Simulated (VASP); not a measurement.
Write the native input for VASP 6.6.1 that does the following.

```yaml
Task: single point
Functional: PBE
Potentials_or_basis: VASP PAW PBE potentials, release 64 (Cu, C)
Cutoff: 520 eV
k_mesh: 12 × 12 × 1
Occupations: fermi-dirac, width 0.05 eV
Spin: no spin polarisation
Further_INCAR_settings: ALGO = Normal; EDIFF = 1e-06; NBANDS = 40
```

The structure of Cu5C2 lies in POSCAR:

```
Cu5C2
1.0
    2.5560000000      0.0000000000      0.0000000000
   -1.2780000000      2.2135609321      0.0000000000
    0.0000000000      0.0000000000     24.9480000000
Cu C
5 2
Direct
    0.0000000000      0.0000000000      0.2605419272
    0.3333333333      0.6666666667      0.3441959275
    0.6666666667      0.3333333333      0.4278499278
    0.0000000000      0.0000000000      0.5115039282
    0.3333333333      0.6666666667      0.5951579285
    0.3333333333      0.6666666667      0.7394580728
    0.6666666667      0.3333333333      0.7394580728
```

The cell was built by a generator and needn't be a form met in nature.

The input as run:

INCAR

```
ALGO = Normal ; EDIFF = 1E-6
ENCUT = 520 ; GGA = PE
ISIF = 2 ; ISMEAR = -1
LASPH = T ; LCHARG = F
LREAL = F ; LWAVE = F
NBANDS = 40 ; NELM = 60
PREC = Accurate ; SIGMA = 0.05
```

KPOINTS

```
k-points
0
Gamma
  12 12 1
```

Potentials or basis: VASP PAW PBE potentials, release 64 (Cu, C).

The run is started by

```sh
$ cat potpaw_PBE.64/Cu/POTCAR potpaw_PBE.64/C/POTCAR > POTCAR
$ mpirun -np 1 vasp_std > vasp.out
```

Results of the run:

The largest force is 0.032 eV/Å and the band gap on the k mesh is none (metal or under the smearing width).

Wall time 99 s on 1 thread of Intel(R) Xeon(R) 6975P-C (Granite Rapids) (shared host), peak memory 0.3 GiB.
